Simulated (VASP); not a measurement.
Level of theory: LDA (Ceperley-Alder, Perdew-Zunger), VASP's LDA PAW potentials (set 64) (plane waves; VASP).

Input for VASP

File POSCAR:
```
BaGaSnH
1
    4.5006463107    -0.0000000000     0.0000000000
   -2.2503231553     3.8976744706     0.0000000000
    0.0000000000     0.0000000000     5.1077268971
Ba Ga Sn H
1 1 1 1
Direct
  0.3333330000   0.6666670000   0.9989902835
  1.0000000000   1.0000000000   0.4189964156
  0.6666670000   0.3333330000   0.5417298858
  1.0000000000   0.0000000000   0.0839834151
```

KPOINTS:
```
Automatic mesh
0
Gamma
13 13 10
0 0 0
```

INCAR:
```
ALGO=Normal
CSHIFT=0.1
EDIFF=1E-7
ENCUT=400
ISMEAR=0
LASPH=.True.
LCHARG=.False.
LMAXMIX=4
LOPTICS=.True.
LREAL=.False.
LWAVE=.False.
NBANDS=69
NEDOS=1001
NELM=100
PREC=Accurate
SIGMA=0.01
SYSTEM=BaGaSnH
```

POTCAR, in this order: Ba_sv Ga_d Sn_d H (LDA.64 set). Program: vasp_std.

The run wrote:

File OSZICAR:
```
       N       E                     dE             d eps       ncg     rms          rms(c)
DAV:   1     0.345414896959E+03    0.34541E+03   -0.10815E+04 33484   0.654E+02
DAV:   2     0.373777385164E+02   -0.30804E+03   -0.27152E+03 25580   0.261E+02
DAV:   3    -0.141256159652E+02   -0.51503E+02   -0.50338E+02 29518   0.695E+01
DAV:   4    -0.165548416196E+02   -0.24292E+01   -0.24087E+01 34496   0.152E+01
DAV:   5    -0.166113701893E+02   -0.56529E-01   -0.56465E-01 31128   0.204E+00    0.588E+00
DAV:   6    -0.162057291766E+02    0.40564E+00   -0.16627E-01 38029   0.284E+00    0.321E+00
DAV:   7    -0.160983992755E+02    0.10733E+00   -0.13254E-01 33192   0.138E+00    0.681E-01
DAV:   8    -0.160988830447E+02   -0.48377E-03   -0.44768E-02 30952   0.589E-01    0.207E-01
DAV:   9    -0.160987520974E+02    0.13095E-03   -0.11010E-03 34464   0.115E-01    0.668E-02
DAV:  10    -0.160987679491E+02   -0.15852E-04   -0.12034E-04 32332   0.311E-02    0.198E-02
DAV:  11    -0.160987717362E+02   -0.37871E-05   -0.66671E-06 30872   0.755E-03    0.617E-03
DAV:  12    -0.160987719962E+02   -0.25996E-06   -0.37776E-07 34332   0.292E-03    0.120E-03
DAV:  13    -0.160987719922E+02    0.39790E-08   -0.44357E-08 20000   0.880E-04
   1 F= -.16098772E+02 E0= -.16098772E+02  d E =-.105967E-21
 imaginary and real dielectric function
```

### OUTCAR
```
------------------------ aborting loop because EDIFF is reached ----------------------------------------
  FORCE on cell =-STRESS in cart. coord.  units (eV):
  Direction    XX          YY          ZZ          XY          YZ          ZX
  --------------------------------------------------------------------------------------
  Total       -0.0652180     -0.0652180      0.2771832     -0.0000000      0.0000000     -0.0000000
  in kB       -1.1661921     -1.1661924      4.9564351     -0.0000000      0.0000000     -0.0000000
  external PRESSURE =       0.8746836 kB  Pullay stress =       0.0000000 kB
  volume of cell :       89.60
      direct lattice vectors                 reciprocal lattice vectors
     4.500646311  0.000000000  0.000000000     0.222190310  0.128281621  0.000000000
    -2.250323155  3.897674471  0.000000000     0.000000000  0.256563242  0.000000000
     0.000000000  0.000000000  5.107726897     0.000000000  0.000000000  0.195781807
  FREE ENERGIE OF THE ION-ELECTRON SYSTEM (eV)
  ---------------------------------------------------
  free  energy   TOTEN  =       -16.0987719922 eV

  energy  without entropy=      -16.0987719922  energy(sigma->0) =      -16.09877199

 plasma frequency squared (from intraband transitions) (eV^2)
  --------------------------------------------------------------------------------------
       0.000       0.000      -0.000
       0.000       0.000      -0.000
      -0.000      -0.000       0.000

 plasma frequency squared (from interband transitions, int dw w eps(2)(w)) (eV^2)
  --------------------------------------------------------------------------------------
     362.562       0.000       0.000       0.000      -0.000      -0.000
       0.000      -0.000     362.563       0.000      -0.000      -0.000
      -0.000       0.000      -0.000       0.000     361.130       0.000
```
(Selected blocks of OUTCAR.)

The dielectric response may not be converged in the k-mesh; for small gaps it tends to come out too large.

The structure comes from a computed database's BaGaSnH entry (P3m1); how it stands against other phases isn't given here. It was relaxed first, which changed the volume by -10 %.
